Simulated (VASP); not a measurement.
# GaBr₂Cl: screened Coulomb integrals of an active space by constrained RPA

GaBr₂Cl, molecule in box, 4 atoms in the cell.

| Functional | Screened U within a state, mean (eV) | Screened U' between states, mean (eV) | Screened J (eV) | Bare U within a state, mean (eV) | Bare U' between states, mean (eV) | Time (s) |
|---|---|---|---|---|---|---|
| LDA | 5.41 | 4.79 | 0.14 | 7.71 | 6.58 | 549 |
| PBE | 5.40 | 4.76 | 0.13 | 7.67 | 6.53 | 508 |
| r2SCAN | 5.67 | 4.98 | 0.14 | 7.83 | 6.61 | 694 |
| PBE0 | 5.79 | 5.07 | 0.13 | 7.59 | 6.40 | 512 |
| HSE06 | 5.61 | 4.90 | 0.13 | 7.61 | 6.42 | 590 |

Limits: the cutoff lies under the usual one of these potentials, so the numbers hold a basis-set error; the periodic box is only 6.73 Å wide at its narrowest and no larger one was tried.

## Input of the first row

INCAR.step1:
```
ENCUT = 350
PREC = Accurate
ISMEAR = -1
SIGMA = 0.02
LASPH = True
EDIFF = 1E-7
GGA = CA
ALGO = Normal
NELM = 150
LWAVE = True
LCHARG = False
```

INCAR.step2, as INCAR.step1 but for:
```
- ALGO = Normal
- NELM = 150
+ ALGO = Exact
+ NELM = 1
+ NBANDS = 137
+ LOPTICS = True
```

INCAR.step3:
```
ENCUT = 350
PREC = Accurate
ISMEAR = -1
SIGMA = 0.02
LASPH = True
GGA = CA
ALGO = CRPA
NBANDS = 140
ENCUTGW = 90
PRECFOCK = Fast
LOCALIZED_BASIS = BLOCH
LWAVE = False
LCHARG = False
NCRPA_BANDS = 17 18
NTARGET_STATES = 17 18
```

KPOINTS:
```
k-points
0
Gamma
  1 1 1
```

POSCAR:
```
GaBr2Cl
1.0
    6.7300000000      0.0000000000      0.0000000000
    0.0000000000      8.6400000000      0.0000000000
    0.0000000000      0.0000000000      8.2600000000
Cl Ga Br
1 1 2
Direct
    0.6287592800      0.6165509200      0.6974757800
    0.5203789000      0.5402199000      0.4704540000
    0.5552971800      0.2894213000      0.3991343800
    0.3712407200      0.7105787000      0.3025242200
```

Commands (each step's output is kept before the next begins):
```
cat potpaw_LDA.64/Cl_GW/POTCAR potpaw_LDA.64/Ga_d_GW/POTCAR potpaw_LDA.64/Br_GW/POTCAR > POTCAR
cp INCAR.step1 INCAR
mpirun -np 4 vasp_std > vasp.out
cp INCAR.step2 INCAR
mpirun -np 4 vasp_std > vasp.out
cp INCAR.step3 INCAR
mpirun -np 4 vasp_std > vasp.out
```

Changes of the last row against the first:
```
(all steps)
- GGA = CA
+ GGA = PE
+ LHFCALC = True
+ HFSCREEN = 0.2
- cat potpaw_LDA.64/Cl_GW/POTCAR potpaw_LDA.64/Ga_d_GW/POTCAR potpaw_LDA.64/Br_GW/POTCAR > POTCAR
+ cat potpaw_PBE.64/Cl_GW/POTCAR potpaw_PBE.64/Ga_d_GW/POTCAR potpaw_PBE.64/Br_GW/POTCAR > POTCAR
```

VASP 6.6.1 took 549 s on 4 cores (Intel Xeon Platinum 8488C (Sapphire Rapids)), a shared host.
